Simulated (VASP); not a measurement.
These are PBEsol GGA, VASP's PBE PAW potentials (set 64) (plane waves; VASP 6.6.1) values and carry that method's errors.

VASP input:

### POSCAR
```
WN
1
    0.0000000000     2.0650000000     2.0650000000
    2.0650000000     0.0000000000     2.0650000000
    2.0650000000     2.0650000000     0.0000000000
N W
1 1
Direct
  0.5000000000   0.5000000000   0.5000000000
  0.0000000000   0.0000000000   0.0000000000
```

**KPOINTS**
```
Automatic mesh
0
Gamma
7 7 7
0 0 0
```

INCAR:
```
SYSTEM = WN
PREC = Accurate
ENCUT = 400
EDIFF = 1E-6
NELM = 100
ALGO = Normal
LREAL = .FALSE.
LASPH = .TRUE.
ISMEAR = -1
SIGMA = 0.136
GGA = PS
LMAXMIX = 6
LWAVE = .FALSE.
LCHARG = .FALSE.
ISIF = 2
```

POTCAR, in this order: N W_sv (PBE.64 set). Program: vasp_std.

What will the output report for the number of irreducible k-points (NKPTS), largest plane-wave count, number of space-group operations, FFT grid (NGX, NGY, NGZ)?

| Property | Result |
|---|---|
| number of irreducible k-points (NKPTS) | 20 |
| largest plane-wave count | 331 |
| number of space-group operations | 48 |
| FFT grid (NGX, NGY, NGZ) | 20 × 20 × 20 |

The structure comes from a measured WN entry (Fm-3m) of the Crystallography Open Database, whose conditions weren't checked. The cell was not relaxed at this level. The k-mesh is coarse (spacing up to 0.38 per Å, 2π included), so the numbers may not be converged in it. The run is one of a series of settings (GGA = PS, POTCAR N W_sv (PBE.64 set) against the base run), some of them coarse on purpose. The electron count is odd and the run is not spin-polarised, which forces a metal. VASP warned that the highest band is occupied, so more bands are needed.
